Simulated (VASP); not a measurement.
Level of theory: PBE GGA, VASP's PBE PAW potentials (set 64) (plane waves; VASP 6.6.1).

VASP ran on this input.

**INCAR**
```
ALGO  =  Normal
DIPOL  =  0.5 0.5 0.5
EDIFF  =  1E-5
EDIFFG  =  -0.03
ENCUT  =  450
GGA  =  PE
IBRION  =  2
IDIPOL  =  3
ISIF  =  2
ISMEAR  =  1
LASPH  =  .True.
LCHARG  =  .False.
LDIPOL  =  .True.
LMAXMIX  =  4
LREAL  =  .False.
LWAVE  =  .True.
NELM  =  100
NELMIN  =  4
NSW  =  50
PREC  =  Normal
SIGMA  =  0.1
SYSTEM  =  TiN(100) slab
```

**POSCAR**
```
TiN(100) slab
1.0
  3.0045972811   0.0000000000   0.0000000000
  0.0000000000   3.0045972811   0.0000000000
  0.0000000000   0.0000000000  32.0289090252
Ti N
8 8
Cartesian
  0.0000000000   1.5022986406   8.5784628488
  1.5022986406   0.0000000000  10.7030364711
  0.0000000000   1.5022986406  12.8276100935
  1.5022986406   0.0000000000  14.9521837159
  0.0000000000   1.5022986406  17.0767253093
  1.5022986406   0.0000000000  19.2012989317
  0.0000000000   1.5022986406  21.3258725541
  1.5022986406   0.0000000000  23.4504461764
  0.0000000000   1.5022986406  10.7030364711
  1.5022986406   0.0000000000   8.5784628488
  0.0000000000   1.5022986406  14.9521837159
  1.5022986406   0.0000000000  12.8276100935
  0.0000000000   1.5022986406  19.2012989317
  1.5022986406   0.0000000000  17.0767253093
  0.0000000000   1.5022986406  23.4504461764
  1.5022986406   0.0000000000  21.3258725541
```

KPOINTS:
```
K-points
0
Gamma
9 9 1
0 0 0
```

POTCAR, in this order: Ti_sv N (PBE.64 set). Program: vasp_std.

The run wrote:

### OUTCAR
```
 ion  position               nearest neighbor table
   1  0.000  0.500  0.268-  10 2.12  10 2.12  10 2.12  10 2.12   9 2.12
   2  0.500  0.000  0.334-   9 2.12   9 2.12   9 2.12   9 2.12  12 2.12  10 2.12
   3  0.000  0.500  0.401-  12 2.12  12 2.12  12 2.12  12 2.12   9 2.12  11 2.12
   4  0.500  0.000  0.467-  14 2.12  11 2.12  11 2.12  11 2.12  11 2.12  12 2.12
   5  0.000  0.500  0.533-  11 2.12  14 2.12  14 2.12  14 2.12  14 2.12  13 2.12
   6  0.500  0.000  0.599-  13 2.12  13 2.12  13 2.12  13 2.12  16 2.12  14 2.12
   7  0.000  0.500  0.666-  16 2.12  16 2.12  16 2.12  16 2.12  13 2.12  15 2.12
   8  0.500  0.000  0.732-  15 2.12  15 2.12  15 2.12  15 2.12  16 2.12
   9  0.000  0.500  0.334-   2 2.12   2 2.12   2 2.12   2 2.12   3 2.12   1 2.12
  10  0.500  0.000  0.268-   1 2.12   1 2.12   1 2.12   1 2.12   2 2.12
  11  0.000  0.500  0.467-   5 2.12   4 2.12   4 2.12   4 2.12   4 2.12   3 2.12
  12  0.500  0.000  0.401-   3 2.12   3 2.12   3 2.12   3 2.12   4 2.12   2 2.12
  13  0.000  0.500  0.599-   6 2.12   6 2.12   6 2.12   6 2.12   7 2.12   5 2.12
  14  0.500  0.000  0.533-   4 2.12   5 2.12   5 2.12   5 2.12   5 2.12   6 2.12
  15  0.000  0.500  0.732-   8 2.12   8 2.12   8 2.12   8 2.12   7 2.12
  16  0.500  0.000  0.666-   7 2.12   7 2.12   7 2.12   7 2.12   8 2.12   6 2.12
  LATTYP: Found a simple tetragonal cell.
 ALAT       =     3.0045972811
 C/A-ratio  =    10.6599673862
 Subroutine PRICEL returns:
 Original cell was already a primitive cell.
 Subroutine GETGRP returns: Found 16 space group operations
The static configuration has the point symmetry D_2d.
 The point group associated with its full space group is D_4h.
The dynamic configuration has the point symmetry D_2d.
 Subroutine INISYM returns: Found 16 space group operations
 Subroutine IBZKPT returns following result:
 Found     15 irreducible k-points:

 Following reciprocal coordinates:
            Coordinates               Weight
  0.000000  0.000000  0.000000      1.000000
  0.111111  0.000000  0.000000      4.000000
  0.222222  0.000000  0.000000      4.000000
  0.333333  0.000000  0.000000      4.000000
  0.444444  0.000000  0.000000      4.000000
  0.111111  0.111111  0.000000      4.000000
  0.222222  0.111111  0.000000      8.000000
  0.333333  0.111111  0.000000      8.000000
  0.444444  0.111111  0.000000      8.000000
  0.222222  0.222222  0.000000      4.000000
  0.333333  0.222222  0.000000      8.000000
  0.444444  0.222222  0.000000      8.000000
  0.333333  0.333333  0.000000      4.000000
  0.444444  0.333333  0.000000      8.000000
  0.444444  0.444444  0.000000      4.000000
   k-points           NKPTS =     15   k-points in BZ     NKDIM =     15   number of bands    NBANDS=     81
   number of dos      NEDOS =    301   number of ions     NIONS =     16
   total plane-waves  NPLWV =  43008
   dimension x,y,z NGX =    16 NGY =   16 NGZ =  168
   dimension x,y,z NGXF=    32 NGYF=   32 NGZF=  336
   ions per type =               8   8
   PREC   = normal    normal or accurate (medium, high low for compatibility)
   ISTART =      0    job   : 0-new  1-cont  2-samecut
   ICHARG =      2    charge: 1-file 2-atom 10-const
   ISPIN  =      1    spin polarized calculation?
   LNONCOLLINEAR =      F non collinear calculations
   LSORBIT =      F    spin-orbit coupling
   INIWAV =      1    electr: 0-lowe 1-rand  2-diag
   ENCUT  =  450.0 eV  33.07 Ry    5.75 a.u.   5.20  5.20 55.40*2*pi/ulx,y,z
   NELM   =    100;   NELMIN=  4; NELMDL= -5     # of ELM steps
   EDIFF  = 0.1E-04   stopping-criterion for ELM
   LREAL  =      F    real-space projection
   NLSPLINE    = F    spline interpolate recip. space projectors
   LMAXMIX     =    4 max onsite mixed and CHGCAR
   VOSKOWN=      0    Vosko Wilk Nusair interpolation
   EDIFFG = -.3E-01   stopping-criterion for IOM
   NSW    =     50    number of steps for IOM
   NBLOCK =      1;   KBLOCK =     50    inner block; outer block
   IBRION =      2    ionic relax: 0-MD 1-quasi-New 2-CG
   NFREE  =      1    steps in history (QN), initial steepest desc. (CG)
   ISIF   =      2    stress and relaxation
   ISYM   =      2    0-nonsym 1-usesym 2-fastsym
   TEIN   =    0.0    initial temperature
...
```

**OSZICAR**
```
       N       E                     dE             d eps       ncg     rms          rms(c)
DAV:   1     0.204767525451E+04    0.20477E+04   -0.65621E+04  2598   0.173E+03
DAV:   2     0.206822393331E+03   -0.18409E+04   -0.17919E+04  2520   0.572E+02
DAV:   3    -0.154797596035E+03   -0.36162E+03   -0.35573E+03  3456   0.223E+02
DAV:   4    -0.195749326691E+03   -0.40952E+02   -0.40694E+02  3532   0.716E+01
DAV:   5    -0.199323554436E+03   -0.35742E+01   -0.35659E+01  4052   0.203E+01    0.514E+01
DAV:   6    -0.167711846297E+03    0.31612E+02   -0.41843E+02  3577   0.943E+01    0.360E+01
DAV:   7    -0.245507848602E+03   -0.77796E+02   -0.13609E+03  3834   0.113E+02    0.647E+01
DAV:   8    -0.157357577167E+03    0.88150E+02   -0.77544E+02  3823   0.815E+01    0.276E+01
DAV:   9    -0.160017454893E+03   -0.26599E+01   -0.22659E+02  3524   0.471E+01    0.180E+01
DAV:  10    -0.157090664418E+03    0.29268E+01   -0.41491E+01  3564   0.241E+01    0.104E+01
DAV:  11    -0.155603151271E+03    0.14875E+01   -0.16940E+01  3634   0.173E+01    0.505E+00
DAV:  12    -0.155504569027E+03    0.98582E-01   -0.47687E+00  3620   0.103E+01    0.422E+00
DAV:  13    -0.155412728172E+03    0.91841E-01   -0.23500E+00  3475   0.683E+00    0.191E+00
DAV:  14    -0.155383010291E+03    0.29718E-01   -0.30184E-01  3516   0.375E+00    0.998E-01
DAV:  15    -0.155370045138E+03    0.12965E-01   -0.23773E-01  3388   0.289E+00    0.498E-01
DAV:  16    -0.155367876304E+03    0.21688E-02   -0.39403E-02  3476   0.145E+00    0.194E-01
DAV:  17    -0.155367794275E+03    0.82028E-04   -0.79833E-03  3404   0.571E-01    0.113E-01
DAV:  18    -0.155368173130E+03   -0.37885E-03   -0.25385E-03  3260   0.255E-01    0.534E-02
DAV:  19    -0.155368768656E+03   -0.59553E-03   -0.81957E-04  3412   0.142E-01    0.492E-02
DAV:  20    -0.155369475784E+03   -0.70713E-03   -0.11065E-03  3444   0.190E-01    0.661E-02
DAV:  21    -0.155369883884E+03   -0.40810E-03   -0.35581E-04  3116   0.114E-01    0.225E-02
DAV:  22    -0.155370287274E+03   -0.40339E-03   -0.11395E-04  2556   0.359E-02    0.125E-02
DAV:  23    -0.155370385953E+03   -0.98679E-04   -0.23031E-05  1988   0.210E-02    0.741E-03
DAV:  24    -0.155370419936E+03   -0.33983E-04   -0.11756E-05  1852   0.144E-02    0.691E-03
DAV:  25    -0.155370439312E+03   -0.19375E-04   -0.71706E-06  1804   0.135E-02    0.350E-03
DAV:  26    -0.155370459762E+03   -0.20450E-04   -0.81330E-06  1876   0.108E-02    0.409E-03
DAV:  27    -0.155370476539E+03   -0.16777E-04   -0.21678E-06  1716   0.869E-03    0.310E-03
DAV:  28    -0.155370490316E+03   -0.13778E-04   -0.16503E-06  1716   0.514E-03    0.237E-03
DAV:  29    -0.155370500631E+03   -0.10314E-04   -0.18470E-06  1660   0.728E-03    0.173E-03
DAV:  30    -0.155370504387E+03   -0.37559E-05   -0.63111E-07  1580   0.418E-03
   1 F= -.15537050E+03 E0= -.15537217E+03  d E =-.155371E+03
       N       E                     dE             d eps       ncg     rms          rms(c)
DAV:   1    -0.154118548811E+03    0.12520E+01   -0.11377E+02  2879   0.852E+01    0.319E+00
DAV:   2    -0.155682432036E+03   -0.15639E+01   -0.17278E+01  2644   0.182E+01    0.177E+00
DAV:   3    -0.155886459435E+03   -0.20403E+00   -0.25314E+00  3764   0.856E+00    0.288E+00
DAV:   4    -0.155744610767E+03    0.14185E+00   -0.20272E+00  3427   0.633E+00    0.120E+00
DAV:   5    -0.155732931890E+03    0.11679E-01   -0.28957E-01  3523   0.423E+00    0.979E-01
DAV:   6    -0.155722369184E+03    0.10563E-01   -0.10032E-01  3569   0.233E+00    0.343E-01
DAV:   7    -0.155722909309E+03   -0.54012E-03   -0.36732E-02  3420   0.139E+00    0.252E-01
DAV:   8    -0.155722357144E+03    0.55217E-03   -0.10189E-02  3482   0.834E-01    0.128E-01
DAV:   9    -0.155722157171E+03    0.19997E-03   -0.23476E-03  3379   0.358E-01    0.587E-02
DAV:  10    -0.155722175873E+03   -0.18702E-04   -0.61067E-04  3344   0.190E-01    0.253E-02
DAV:  11    -0.155722253381E+03   -0.77508E-04   -0.19249E-04  3516   0.742E-02    0.126E-02
DAV:  12    -0.155722291810E+03   -0.38429E-04   -0.13790E-05  1836   0.220E-02    0.753E-03
DAV:  13    -0.155722357900E+03   -0.66090E-04   -0.21104E-05  1988   0.218E-02    0.435E-03
DAV:  14    -0.155722391292E+03   -0.33391E-04   -0.65295E-06  1827   0.146E-02    0.336E-03
DAV:  15    -0.155722411069E+03   -0.19777E-04   -0.31906E-06  1732   0.783E-03    0.240E-03
DAV:  16    -0.155722437170E+03   -0.26101E-04   -0.38214E-06  1818   0.629E-03    0.203E-03
DAV:  17    -0.155722471067E+03   -0.33897E-04   -0.86448E-06  1948   0.631E-03    0.151E-03
DAV:  18    -0.155722477826E+03   -0.67595E-05   -0.10616E-06  1716   0.355E-03
   2 F= -.15572248E+03 E0= -.15572387E+03  d E =-.351973E+00
       N       E                     dE             d eps       ncg     rms          rms(c)
DAV:   1    -0.155722483056E+03   -0.11989E-04   -0.89416E-06  1772   0.259E-02    0.105E-03
DAV:   2    -0.155722483944E+03   -0.88807E-06   -0.25114E-06  1548   0.806E-03    0.127E-03
DAV:   3    -0.155722484103E+03   -0.15914E-06   -0.10422E-06  1476   0.709E-03    0.117E-03
DAV:   4    -0.155722484529E+03   -0.42618E-06   -0.45680E-07  1419   0.455E-03
   3 F= -.15572248E+03 E0= -.15572388E+03  d E =-.351980E+00
       N       E                     dE             d eps       ncg     rms          rms(c)
DAV:   1    -0.155700455579E+03    0.22029E-01   -0.32140E+00  2681   0.138E+01    0.395E-01
DAV:   2    -0.155735225266E+03   -0.34770E-01   -0.38412E-01  2972   0.276E+00    0.384E-01
DAV:   3    -0.155741188068E+03   -0.59628E-02   -0.11457E-01  3796   0.203E+00    0.553E-01
DAV:   4    -0.155734294567E+03    0.68935E-02   -0.53751E-02  3823   0.145E+00    0.175E-01
DAV:   5    -0.155734417018E+03   -0.12245E-03   -0.49551E-03  3588   0.539E-01    0.162E-01
DAV:   6    -0.155734186361E+03    0.23066E-03   -0.31968E-03  3564   0.509E-01    0.631E-02
DAV:   7    -0.155734170376E+03    0.15985E-04   -0.12613E-03  3700   0.238E-01    0.432E-02
DAV:   8    -0.155734173195E+03   -0.28193E-05   -0.35181E-04  3588   0.143E-01    0.321E-02
DAV:   9    -0.155734157701E+03    0.15494E-04   -0.12127E-04  2794   0.843E-02    0.107E-02
DAV:  10    -0.155734157825E+03   -0.12405E-06   -0.14326E-05  1732   0.317E-02
   4 F= -.15573416E+03 E0= -.15573497E+03  d E =-.116733E-01
       N       E                     dE             d eps       ncg     rms          rms(c)
DAV:   1    -0.155724708287E+03    0.94494E-02   -0.10936E+00  2681   0.804E+00    0.230E-01
DAV:   2    -0.155736401737E+03   -0.11693E-01   -0.12934E-01  2891   0.158E+00    0.206E-01
DAV:   3    -0.155738240780E+03   -0.18390E-02   -0.31683E-02  3844   0.110E+00    0.301E-01
DAV:   4    -0.155736282843E+03    0.19579E-02   -0.16625E-02  3786   0.828E-01    0.104E-01
DAV:   5    -0.155736319855E+03   -0.37012E-04   -0.18247E-03  3356   0.327E-01    0.974E-02
DAV:   6    -0.155736225442E+03    0.94413E-04   -0.12183E-03  3436   0.316E-01    0.354E-02
DAV:   7    -0.155736226304E+03   -0.86169E-06   -0.38168E-04  3484   0.134E-01    0.247E-02
DAV:   8    -0.155736226409E+03   -0.10521E-06   -0.10178E-04  2923   0.790E-02    0.177E-02
DAV:   9    -0.155736222095E+03    0.43142E-05   -0.33979E-05  1915   0.472E-02
   5 F= -.15573622E+03 E0= -.15573674E+03  d E =-.137376E-01
       N       E                     dE             d eps       ncg     rms          rms(c)
DAV:   1    -0.155736178357E+03    0.48052E-04   -0.50702E-03  2720   0.552E-01    0.159E-02
DAV:   2    -0.155736235084E+03   -0.56727E-04   -0.61269E-04  2695   0.109E-01    0.134E-02
DAV:   3    -0.155736240571E+03   -0.54876E-05   -0.10206E-04  2505   0.680E-02    0.171E-02
DAV:   4    -0.155736235412E+03    0.51598E-05   -0.61152E-05  1876   0.533E-02
   6 F= -.15573624E+03 E0= -.15573674E+03  d E =-.137509E-01
```

OUTCAR:
```
------------------------ aborting loop because EDIFF is reached ----------------------------------------
  FORCE on cell =-STRESS in cart. coord.  units (eV):
  Direction    XX          YY          ZZ          XY          YZ          ZX
  --------------------------------------------------------------------------------------
  Total       -5.7919391     -5.7919391     -2.4012951      0.0000000      0.0000000      0.0000000
  in kB      -32.0937072    -32.0937072    -13.3058134      0.0000000      0.0000000      0.0000000
  external PRESSURE =     -25.8310759 kB  Pullay stress =       0.0000000 kB
  volume of cell :      289.14
      direct lattice vectors                 reciprocal lattice vectors
     3.004597281  0.000000000  0.000000000     0.332823306  0.000000000  0.000000000
     0.000000000  3.004597281  0.000000000     0.000000000  0.332823306  0.000000000
     0.000000000  0.000000000 32.028909025     0.000000000  0.000000000  0.031221794
 POSITION                                       TOTAL-FORCE (eV/Angst)
 -----------------------------------------------------------------------------------
      0.00000      1.50230      8.68555         0.000000      0.000000      0.029991
      1.50230      0.00000     10.70139         0.000000      0.000000      0.018706
      0.00000      1.50230     12.81702         0.000000      0.000000      0.001827
      1.50230      3.00460     14.97486         0.000000     -0.000000     -0.008371
      3.00460      1.50230     17.05405         0.000000      0.000000      0.008371
      1.50230      0.00000     19.21189         0.000000      0.000000     -0.001827
      0.00000      1.50230     21.32752         0.000000      0.000000     -0.018706
      1.50230      0.00000     23.34336         0.000000      0.000000     -0.029991
      0.00000      1.50230     10.68726        -0.000000      0.000000      0.009798
      1.50230      3.00460      8.50678         0.000000      0.000000      0.026787
      0.00000      1.50230     14.93235         0.000000      0.000000     -0.013630
      1.50230      3.00460     12.82924        -0.000000     -0.000000     -0.001190
      0.00000      1.50230     19.19966         0.000000      0.000000      0.001190
      1.50230      3.00460     17.09656         0.000000      0.000000      0.013630
      0.00000      1.50230     23.52213         0.000000      0.000000     -0.026787
      1.50230      3.00460     21.34165        -0.000000      0.000000     -0.009798
 -----------------------------------------------------------------------------------
    total drift:                                0.000000      0.000000      0.000000
  FREE ENERGIE OF THE ION-ELECTRON SYSTEM (eV)
  ---------------------------------------------------
  free  energy   TOTEN  =      -155.7362354117 eV

  energy  without entropy=     -155.7377525604  energy(sigma->0) =     -155.73674113

 reached required accuracy - stopping structural energy minimisation
```
(Selected blocks of OUTCAR.)

CONTCAR:
```
TiN(100) slab
   1.00000000000000
     3.0045972811000001    0.0000000000000000    0.0000000000000000
     0.0000000000000000    3.0045972811000001    0.0000000000000000
     0.0000000000000000    0.0000000000000000   32.0289090252000008
  Ti              N
     8     8
Direct
     0.0000000000000000    0.5000000000000000    0.2711783231520048
     0.5000000000000000    0.0000000000000000    0.3341165046038000
     0.0000000000000000    0.5000000000000000    0.4001702247804344
     0.5000000000000000    1.0000000000000000    0.4675418623908624
     1.0000000000000000    0.5000000000000000    0.5324581376091376
     0.5000000000000000    0.0000000000000000    0.5998297752195656
     0.0000000000000000    0.5000000000000000    0.6658834953961998
     0.5000000000000000    0.0000000000000000    0.7288216768479953
     0.0000000000000000    0.5000000000000000    0.3336753197259785
     0.5000000000000000    1.0000000000000000    0.2655969700002563
     0.0000000000000000    0.5000000000000000    0.4662146049464728
     0.5000000000000000    1.0000000000000000    0.4005520188978561
     0.0000000000000000    0.5000000000000000    0.5994479811021438
     0.5000000000000000    1.0000000000000000    0.5337853950535273
     0.0000000000000000    0.5000000000000000    0.7344030299997437
     0.5000000000000000    1.0000000000000000    0.6663246802740217
```

OUTCAR:
```
 val. band max:        4.6085636703   @ k =   0.1111   0.1111   0.0000

 cond. band min:       4.6645820765   @ k =   0.2222   0.0000   0.0000


 Fermi energy:         4.6228668975

 k-point     1 :       0.0000    0.0000    0.0000
  band No.  band energies     occupation
      1     -53.2109      2.00000
      2     -53.2067      2.00000
      3     -53.1760      2.00000
      4     -53.1756      2.00000
      5     -53.1198      2.00000
      6     -53.0543      2.00000
      7     -52.9968      2.00000
      8     -52.9967      2.00000
      9     -29.6919      2.00000
     10     -29.6681      2.00000
     11     -29.6221      2.00000
     12     -29.5866      2.00000
     13     -29.4506      2.00000
     14     -29.3755      2.00000
     15     -29.3755      2.00000
     16     -29.3615      2.00000
     17     -29.3615      2.00000
     18     -29.2970      2.00000
     19     -29.2970      2.00000
     20     -29.2842      2.00000
     21     -29.2842      2.00000
     22     -29.2638      2.00000
     23     -29.2638      2.00000
     24     -29.2571      2.00000
     25     -29.1791      2.00000
     26     -29.1791      2.00000
     27     -29.1742      2.00000
     28     -29.1510      2.00000
     29     -29.1377      2.00000
     30     -29.1377      2.00000
     31     -29.1359      2.00000
     32     -29.1359      2.00000
     33     -12.2937      2.00000
     34     -12.0780      2.00000
     35     -11.7268      2.00000
     36     -11.3399      2.00000
     37     -11.0254      2.00000
     38     -10.9648      2.00000
     39     -10.5913      2.00000
     40     -10.5893      2.00000
     41      -1.5630      2.00000
     42      -1.5071      2.00000
     43      -1.2766      2.00000
     44      -1.0643      2.00000
     45      -0.1930      2.00000
     46       0.3443      2.00000
     47       0.9180      2.00000
     48       1.3040      2.00000
     49       1.3040      2.00000
     50       1.3150      2.00000
     51       1.3150      2.00000
...
```

At this cut-off the stress carries a Pulay error, which pulls relaxed volumes low.

The cell is a thin slab with vacuum, built from TiN (rock salt): (100) face.
